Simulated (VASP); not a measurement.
# LaAs (Pm-3m) in VASP: notebook

The runs below take LaAs through single point, with PBE, r2SCAN.

Everything below comes from runs of VASP 6.6.1. Logs are shortened: lines on timing, memory, paths and dates and some standing lists are left out, and cuts for length are marked.

## Step 1: The cell of the first run

Symmetry: Pm-3m, No. 221, cubic system. The conventional cell has a = 3.817 Å, b = 3.817 Å, c = 3.817 Å, α = 90.00°, β = 90.00°, γ = 90.00°. Within 4.3 Å of La (site symmetry m-3m) lie 8 As at 3.31 Å and 6 La at 3.82 Å. As (site symmetry m-3m) has 8 La at 3.31 Å and 6 As at 3.82 Å within 4.3 Å.

## Step 2: Single point, PBE (27.82 Å³/atom)

File INCAR:

```
ALGO = Normal
EDIFF = 1E-6
ENCUT = 500
GGA = PE
GGA_COMPAT = False
ISIF = 2
ISMEAR = -1
LASPH = True
LCHARG = False
LMAXMIX = 6
LREAL = False
LWAVE = False
NBANDS = 15
NELM = 200
PREC = Accurate
SIGMA = 0.02
```

File KPOINTS:

```
k-points
0
Gamma
  6 6 6
```

File POSCAR:

```
LaAs
1.0
    3.8174864044      0.0000000000      0.0000000000
    0.0000000000      3.8174864044      0.0000000000
    0.0000000000      0.0000000000      3.8174864044
La As
1 1
Direct
    0.0000000000      0.0000000000      0.0000000000
    0.5000000000      0.5000000000      0.5000000000
```

Potentials or basis: VASP PAW PBE potentials, release 64 (La, As).

The run is started by

```bash
cat potpaw_PBE.64/La/POTCAR potpaw_PBE.64/As/POTCAR > POTCAR
mpirun -np 1 vasp_std > vasp.out
```

OUTCAR:

```text
EDIFF = 1E-6
   ENCUT = 500
   GGA = PE
   ISIF = 2
   ISMEAR = -1
   LASPH = True
   LREAL = False
   NELM = 200
   PREC = Accurate

 ion  position               nearest neighbor table
   1  0.000  0.000  0.000-
   2  0.500  0.500  0.500-

  LATTYP: Found a simple cubic cell.
 ALAT       =     3.8174864044

  Lattice vectors:

 A1 = (   3.8174864044,   0.0000000000,   0.0000000000)
 A2 = (   0.0000000000,   3.8174864044,   0.0000000000)
 A3 = (   0.0000000000,   0.0000000000,   3.8174864044)

Analysis of symmetry for initial positions (statically):
=====================================================================
 Subroutine PRICEL returns:
 Original cell was already a primitive cell.

 Routine SETGRP: Setting up the symmetry group for a
 simple cubic supercell.

 Subroutine GETGRP returns: Found 48 space group operations
 (whereof 48 operations were pure point group operations)
 out of a pool of 48 trial point group operations.

The static configuration has the point symmetry O_h .

Analysis of symmetry for dynamics (positions and initial velocities):
=====================================================================
 Subroutine PRICEL returns:
 Original cell was already a primitive cell.

 Routine SETGRP: Setting up the symmetry group for a
 simple cubic supercell.

 Subroutine GETGRP returns: Found 48 space group operations
 (whereof 48 operations were pure point group operations)
 out of a pool of 48 trial point group operations.

The dynamic configuration has the point symmetry O_h .

 Subroutine INISYM returns: Found 48 space group operations
 (whereof 48 operations are pure point group operations),
 and found     1 'primitive' translations

----------------------------------------------------------------------------------------

                                     Primitive cell

  volume of cell :      55.6330

  direct lattice vectors                    reciprocal lattice vectors
     3.817486404  0.000000000  0.000000000     0.261952472  0.000000000  0.000000000
     0.000000000  3.817486404  0.000000000     0.000000000  0.261952472  0.000000000
     0.000000000  0.000000000  3.817486404     0.000000000  0.000000000  0.261952472

  length of vectors
     3.817486404  3.817486404  3.817486404     0.261952472  0.261952472  0.261952472

  position of ions in fractional coordinates (direct lattice)
     0.000000000  0.000000000  0.000000000
     0.500000000  0.500000000  0.500000000

[... 80 lines left out ...]
   TEBEG  =    0.0;   TEEND  =   0.0 temperature during run
   PSTRESS=    0.0 pullay stress
   NELECT =      16.0000    total number of electrons
   NUPDOWN=      -1.0000    fix difference up-down
   EMIN   =  10.00;   EMAX   =-10.00  energy-range for DOS
   EFERMI =   0.00;   METHOD = LEGACY
   ISMEAR =    -1;   SIGMA  =   0.02  broadening in eV -4-tet -1-fermi 0-gaus
   EFERMI_NEDOS =   21; number of points for ismear=-14 and -15
   IALGO  =     38    algorithm
   IMIX   =      4    mixing-type and parameters
     AMIX     =   0.40;   BMIX     =  1.00
     AMIX_MAG =   1.60;   BMIX_MAG =  1.00
  volume/ion in A,a.u.               =      27.82       187.72
  Fermi-wavevector in a.u.,A,eV,Ry     =   1.080614  2.042065 15.887890  1.167727
  Thomas-Fermi vector in A             =   2.216610
   LORBIT       =      0    0 simple, 1 ext, 2 COOP (PROOUT), +10 PAW based schemes
   GGA     = PE    functional components
   LHFCALC =     F    Hartree Fock is set to
   AEXX    =    0.0000 exact exchange contribution
   IVDW    =     0    specifies the selected vdW correction
   LEPSILON=     F    determine dielectric tensor
   LRPA    =     F    only Hartree local field effects (RPA)
 non-spin polarized calculation
  energy-cutoff  :      500.00
  volume of cell :       55.63
 maximum number of plane-waves:      1434
 NGX is ok and might be reduce to    28
   NGX = 13   NGY = 13   NGZ = 13

 number of electron      16.0000004 magnetization

 Free energy of the ion-electron system (eV)
  ---------------------------------------------------
  ext. energy  EPLUGINS =         0.00000000
  ---------------------------------------------------
  free energy    TOTEN  =       -11.93928370 eV

  energy without entropy =      -11.93656132  energy(sigma->0) =      -11.93792251

 E-fermi :   7.0547     XC(G=0):  -9.9358

 val. band max:        7.0292720865   @ k =   0.3333   0.0000   0.0000
 cond. band min:       7.0584216669   @ k =   0.5000   0.3333   0.0000
 fundamental gap:      0.0291495804
 Fermi energy:         7.0547118558

 k-point     1 :       0.0000    0.0000    0.0000
  band No.  band energies     occupation
      1     -25.8264      2.00000
      2      -9.2495      2.00000
      3      -9.2495      2.00000
      4      -9.2495      2.00000
      5      -3.3839      2.00000
      6       6.4763      2.00000
      7       6.4763      2.00000
      8       7.2256      0.00039
      9       7.2256      0.00039
     10       7.2256      0.00039
     11       8.9942      0.00000
     12       8.9942      0.00000
     13       8.9942      0.00000
     14       9.2189      0.00000
[... 329 lines left out ...]
      2      -9.7045      2.00000
      3      -9.7045      2.00000
      4      -9.7045      2.00000
      5      -1.7296      2.00000
      6       3.5211      2.00000
      7       3.5211      2.00000
      8       3.5211      2.00000
      9       8.9935      0.00000
     10       8.9935      0.00000
     11       8.9935      0.00000
     12       9.2561      0.00000
     13       9.2561      0.00000
     14       9.2561      0.00000
     15       9.2964      0.00000

------------------------ aborting loop because EDIFF is reached ----------------------------------------

  FORCE on cell =-STRESS in cart. coord.  units (eV):
  Direction    XX          YY          ZZ          XY          YZ          ZX
  --------------------------------------------------------------------------------------
  -------------------------------------------------------------------------------------
  Total       -1.2015963     -1.2015963     -1.2015963     -0.0000000      0.0000000      0.0000000
  in kB      -34.6048259    -34.6048259    -34.6048259     -0.0000000      0.0000000      0.0000000
  external PRESSURE =     -34.6048259 kB  Pullay stress =       0.0000000 kB

 VOLUME and BASIS-vectors are now :
 -----------------------------------------------------------------------------
  energy-cutoff  :      500.00
  volume of cell :       55.63
      direct lattice vectors                 reciprocal lattice vectors
     3.817486404  0.000000000  0.000000000     0.261952472  0.000000000  0.000000000
     0.000000000  3.817486404  0.000000000     0.000000000  0.261952472  0.000000000
     0.000000000  0.000000000  3.817486404     0.000000000  0.000000000  0.261952472

 POSITION                                       TOTAL-FORCE (eV/Angst)
 -----------------------------------------------------------------------------------
      0.00000      0.00000      0.00000         0.000000      0.000000      0.000000
      1.90874      1.90874      1.90874         0.000000      0.000000      0.000000
 -----------------------------------------------------------------------------------
    total drift:                                0.000000      0.000000      0.000000

  FREE ENERGIE OF THE ION-ELECTRON SYSTEM (eV)
  ---------------------------------------------------
  free  energy   TOTEN  =       -11.9392837040 eV

  energy  without entropy=      -11.9365613214  energy(sigma->0) =      -11.93792251
```

It took 10 s on 1 thread of Intel Xeon 8259CL, shared host; peak memory 0.15 GiB.

Results:

```yaml
Free_energy: -11.9393 eV
Pressure: -3.5 GPa
Band_gap_on_the_k_mesh: zero (bands 8 and 9 overlap by 0.24 eV)
```

Caveat: the cell stands under tension; the structure was generated, so it needn't be the stable form of LaAs; semilocal functionals underestimate gaps, and a narrow one can read as zero; spin-orbit coupling is left out, which moves the levels of the heavy elements.

## Step 3: Single point, PBE

This run uses another cell than the first one, of 26.24 Å³/atom.

File INCAR:

```
PREC = Accurate ; ENCUT = 500
EDIFF = 1E-6 ; ISMEAR = -1
SIGMA = 0.02 ; LREAL = False
LASPH = True ; NELM = 200
ALGO = Normal ; ISIF = 2
LWAVE = False ; LCHARG = False
GGA = PE ; NBANDS = 15
GGA_COMPAT = False ; LMAXMIX = 6
```

File KPOINTS:

```
regular mesh
0
Gamma
  8 8 8
```

File POSCAR:

```
LaAs
1.0
    3.7440549201      0.0000000000      0.0000000000
    0.0000000000      3.7440549201      0.0000000000
    0.0000000000      0.0000000000      3.7440549201
La As
1 1
Direct
    0.0000000000      0.0000000000      0.0000000000
    0.5000000000      0.5000000000      0.5000000000
```

Potentials or basis: VASP PAW PBE potentials, release 64 (La, As).

The run is started by

```bash
cat potpaw_PBE.64/La/POTCAR potpaw_PBE.64/As/POTCAR > POTCAR
mpirun -np 1 vasp_std > vasp.out
```

OUTCAR:

```text
PREC = Accurate
   ENCUT = 500
   EDIFF = 1E-6
   ISMEAR = -1
   LREAL = False
   LASPH = True
   NELM = 200
   ISIF = 2
   GGA = PE

 ion  position               nearest neighbor table
   1  0.000  0.000  0.000-   2 3.24   2 3.24   2 3.24   2 3.24   2 3.24   2 3.24   2 3.24   2 3.24

   2  0.500  0.500  0.500-   1 3.24   1 3.24   1 3.24   1 3.24   1 3.24   1 3.24   1 3.24   1 3.24

  LATTYP: Found a simple cubic cell.
 ALAT       =     3.7440549201

  Lattice vectors:

 A1 = (   3.7440549201,   0.0000000000,   0.0000000000)
 A2 = (   0.0000000000,   3.7440549201,   0.0000000000)
 A3 = (   0.0000000000,   0.0000000000,   3.7440549201)

Analysis of symmetry for initial positions (statically):
=====================================================================
 Subroutine PRICEL returns:
 Original cell was already a primitive cell.

 Routine SETGRP: Setting up the symmetry group for a
 simple cubic supercell.

 Subroutine GETGRP returns: Found 48 space group operations
 (whereof 48 operations were pure point group operations)
 out of a pool of 48 trial point group operations.

The static configuration has the point symmetry O_h .

Analysis of symmetry for dynamics (positions and initial velocities):
=====================================================================
 Subroutine PRICEL returns:
 Original cell was already a primitive cell.

 Routine SETGRP: Setting up the symmetry group for a
 simple cubic supercell.

 Subroutine GETGRP returns: Found 48 space group operations
 (whereof 48 operations were pure point group operations)
 out of a pool of 48 trial point group operations.

The dynamic configuration has the point symmetry O_h .

 Subroutine INISYM returns: Found 48 space group operations
 (whereof 48 operations are pure point group operations),
 and found     1 'primitive' translations

----------------------------------------------------------------------------------------
[... 121 lines left out ...]
   IVDW    =     0    specifies the selected vdW correction
   LEPSILON=     F    determine dielectric tensor
   LRPA    =     F    only Hartree local field effects (RPA)
 non-spin polarized calculation
  energy-cutoff  :      500.00
  volume of cell :       52.48
 maximum number of plane-waves:      1357
 NGX is ok and might be reduce to    28
   NGX = 13   NGY = 13   NGZ = 13

 number of electron      15.9999998 magnetization

 Free energy of the ion-electron system (eV)
  ---------------------------------------------------
  ext. energy  EPLUGINS =         0.00000000
  ---------------------------------------------------
  free energy    TOTEN  =       -11.98332362 eV

  energy without entropy =      -11.98160941  energy(sigma->0) =      -11.98246651

 E-fermi :   7.6585     XC(G=0): -10.1911

 val. band max:        7.6420667526   @ k =   0.3750   0.0000   0.0000
 cond. band min:       7.6660244784   @ k =   0.5000   0.5000   0.0000
 fundamental gap:      0.0239577258
 Fermi energy:         7.6584936960

 k-point     1 :       0.0000    0.0000    0.0000
  band No.  band energies     occupation
      1     -25.1023      2.00000
      2      -8.5016      2.00000
      3      -8.5016      2.00000
      4      -8.5016      2.00000
      5      -3.0002      2.00000
      6       6.9313      2.00000
      7       6.9313      2.00000
      8       7.8445      0.00018
      9       7.8445      0.00018
     10       7.8445      0.00018
     11       9.7416      0.00000
     12       9.7416      0.00000
     13       9.7416      0.00000
     14       9.9999      0.00000
[... 401 lines left out ...]
      2      -9.2093      2.00000
      3      -9.0663      2.00000
      4      -8.4530      2.00000
      5      -1.9164      2.00000
      6       5.1177      2.00000
      7       5.3750      2.00000
      8       7.1888      2.00000
      9       8.3254      0.00000
     10       9.5952      0.00000
     11       9.6741      0.00000
     12       9.9159      0.00000
     13       9.9421      0.00000
     14      10.0633      0.00000
     15      10.1669      0.00000

 [... further k-points ...]

------------------------ aborting loop because EDIFF is reached ----------------------------------------

  FORCE on cell =-STRESS in cart. coord.  units (eV):
  Direction    XX          YY          ZZ          XY          YZ          ZX
  --------------------------------------------------------------------------------------
  -------------------------------------------------------------------------------------
  Total       -0.0179713     -0.0179713     -0.0179713      0.0000000      0.0000000      0.0000000
  in kB       -0.5486109     -0.5486109     -0.5486109      0.0000000      0.0000000      0.0000000
  external PRESSURE =      -0.5486109 kB  Pullay stress =       0.0000000 kB

 VOLUME and BASIS-vectors are now :
 -----------------------------------------------------------------------------
  energy-cutoff  :      500.00
  volume of cell :       52.48
      direct lattice vectors                 reciprocal lattice vectors
     3.744054920  0.000000000  0.000000000     0.267090099  0.000000000  0.000000000
     0.000000000  3.744054920  0.000000000     0.000000000  0.267090099  0.000000000
     0.000000000  0.000000000  3.744054920     0.000000000  0.000000000  0.267090099

 POSITION                                       TOTAL-FORCE (eV/Angst)
 -----------------------------------------------------------------------------------
      0.00000      0.00000      0.00000         0.000000      0.000000      0.000000
      1.87203      1.87203      1.87203         0.000000      0.000000      0.000000
 -----------------------------------------------------------------------------------
    total drift:                               -0.000000      0.000000      0.000000

  FREE ENERGIE OF THE ION-ELECTRON SYSTEM (eV)
  ---------------------------------------------------
  free  energy   TOTEN  =       -11.9833236157 eV

  energy  without entropy=      -11.9816094121  energy(sigma->0) =      -11.98246651
```

OSZICAR:

```text
N       E                     dE             d eps       ncg     rms          rms(c)
DAV:   1     0.125173376773E+03    0.12517E+03   -0.57171E+03  1058   0.134E+03
DAV:   2    -0.800452381104E-01   -0.12525E+03   -0.11348E+03  1313   0.204E+02
DAV:   3    -0.115342462791E+02   -0.11454E+02   -0.11130E+02  1447   0.958E+01
DAV:   4    -0.121232036544E+02   -0.58896E+00   -0.57733E+00  1904   0.154E+01
DAV:   5    -0.121371041565E+02   -0.13901E-01   -0.13895E-01  1355   0.249E+00    0.316E+00
DAV:   6    -0.119799505388E+02    0.15715E+00   -0.61802E-01  1876   0.410E+00    0.184E+00
DAV:   7    -0.119749346216E+02    0.50159E-02   -0.37103E-02  1558   0.202E+00    0.995E-01
DAV:   8    -0.119827645621E+02   -0.78299E-02   -0.38682E-02  1652   0.149E+00    0.277E-01
DAV:   9    -0.119833658780E+02   -0.60132E-03   -0.48915E-03  1802   0.781E-01    0.961E-02
DAV:  10    -0.119833426738E+02    0.23204E-04   -0.80645E-04  1934   0.323E-01    0.751E-02
DAV:  11    -0.119833246861E+02    0.17988E-04   -0.19200E-04  1700   0.196E-01    0.165E-02
DAV:  12    -0.119833239695E+02    0.71657E-06   -0.15945E-05  1783   0.379E-02    0.277E-03
DAV:  13    -0.119833236157E+02    0.35386E-06   -0.73820E-07   963   0.642E-03
   1 F= -.11983324E+02 E0= -.11982467E+02  d E =-.171420E-02
```

It took 16 s on 1 thread of Intel Xeon 8259CL, shared host; peak memory 0.16 GiB.

What came out:

- Free energy: -11.9833 eV
- Pressure: -0.1 GPa
- Band gap on the k mesh: zero (bands 8 and 9 overlap by 0.53 eV)

Caveat: the structure was generated, so it needn't be the stable form of LaAs; spin-orbit coupling is left out, which moves the levels of the heavy elements.

## Step 4: Single point, r2SCAN (24.67 Å³/atom)

This run uses another cell than the first one, of 24.67 Å³/atom.

File POSCAR:

```
LaAs
1.0
    3.6676241900      0.0000000000      0.0000000000
    0.0000000000      3.6676241900      0.0000000000
    0.0000000000      0.0000000000      3.6676241900
La As
1 1
Direct
    0.0000000000      0.0000000000      0.0000000000
    0.5000000000      0.5000000000      0.5000000000
```

File INCAR.step1:

```
SYSTEM = LaAs
PREC     = Accurate       ! precision mode
ENCUT    = 550            ! plane-wave cutoff, eV
ISMEAR   = -1             ! smearing method
SIGMA    = 0.02           ! smearing width, eV
LREAL    = .FALSE.        ! projectors in reciprocal space
LASPH    = .TRUE.         ! aspherical terms in the spheres
NELM     = 200            ! most SCF steps
NBANDS   = 15             ! bands
GGA      = PE             ! functional
ALGO     = Normal         ! electronic algorithm
EDIFF    = 1E-5           ! SCF threshold, eV
LWAVE    = .TRUE.         ! write WAVECAR
LCHARG   = .FALSE.        ! write CHGCAR
GGA_COMPAT= .FALSE.      
LMAXMIX  = 6              ! l up to which the mixer works
```

File INCAR.step2:

```
SYSTEM = LaAs
PREC     = Accurate       ! precision mode
ENCUT    = 550            ! plane-wave cutoff, eV
EDIFF    = 1E-6           ! SCF threshold, eV
ISMEAR   = -1             ! smearing method
SIGMA    = 0.02           ! smearing width, eV
LREAL    = .FALSE.        ! projectors in reciprocal space
LASPH    = .TRUE.         ! aspherical terms in the spheres
NELM     = 200            ! most SCF steps
ALGO     = Normal         ! electronic algorithm
ISIF     = 2              ! what is computed and relaxed
LWAVE    = .FALSE.        ! write WAVECAR
LCHARG   = .FALSE.        ! write CHGCAR
METAGGA  = R2SCAN         ! meta-GGA
LMIXTAU  = .TRUE.       
NBANDS   = 15             ! bands
ISTART   = 1            
GGA_COMPAT= .FALSE.      
LMAXMIX  = 6              ! l up to which the mixer works
```

File KPOINTS:

```
Automatic mesh
0
G
  6 6 6
  0 0 0
```

The run is started by

```bash
cat potpaw_PBE.64/La/POTCAR potpaw_PBE.64/As/POTCAR > POTCAR
cp INCAR.step1 INCAR
mpirun -np 1 vasp_std > vasp.out
cp INCAR.step2 INCAR
mpirun -np 1 vasp_std > vasp.out
```

Run time: 47 s. Hardware: 1 thread of Intel Xeon 8259CL, shared host; peak memory 0.16 GiB.

It converged, with:

```
Free energy            : -47.2728 eV
Pressure               : 4.9 GPa
Band gap on the k mesh : zero (bands 8 and 9 overlap by 0.38 eV)
```

Levels at points of the mesh, in eV from the Fermi level:
```
           k point  band 4  band 5  band 6  band 7  band 8  band 9  band 10  band 11  band 12  band 13
(0.00, 0.00, 0.00)  -16.73  -11.26   -0.62   -0.62    0.29    0.29     0.29     2.66     2.66     2.66
(0.50, 0.00, 0.00)  -16.60   -9.57   -4.33   -0.95   -0.95    0.41     2.01     2.50     2.65     2.65
(0.50, 0.50, 0.00)  -16.51  -10.26   -2.00   -2.00    0.34    0.46     2.48     2.48     2.58     2.58
(0.50, 0.50, 0.50)  -17.35   -9.16   -4.25   -4.25   -4.25    2.67     2.67     2.67     3.02     3.02
```

Caveat: the cell stands under pressure; the structure was generated, so it needn't be the stable form of LaAs; semilocal functionals underestimate gaps, and a narrow one can read as zero; the PAW data sets were made with another functional, which shifts forces and pressure a little; spin-orbit coupling is left out, which moves the levels of the heavy elements.

## Step 5: Summary

```csv
level,cell,k mesh,cutoff (eV),gap on the mesh (eV),pressure (GPa)
PBE,"a = 3.817 Å, 2 atoms",6 × 6 × 6,500,none,-3.5
PBE,"a = 3.744 Å, 2 atoms",8 × 8 × 8,500,none,-0.1
r2SCAN,"a = 3.668 Å, 2 atoms",6 × 6 × 6,550,none,4.9
```

Alike in all rows: task single point; potentials or basis VASP PAW PBE potentials, release 64 (La, As); no spin polarisation; smearing fermi-dirac 0.02 eV.

Caveats: the structure was generated, so it needn't be the stable form of LaAs; spin-orbit coupling is left out, which moves the levels of the heavy elements; semilocal functionals underestimate gaps, and a narrow one can read as zero (at least some runs); the cell stands under tension (at least some runs); the cell stands under pressure (at least some runs); the PAW data sets were made with another functional, which shifts forces and pressure a little (at least some runs).

Absolute energies hang on the potentials; compare differences alone.

The gap in the log of VASP goes by the Fermi energy; the results here count the filled bands.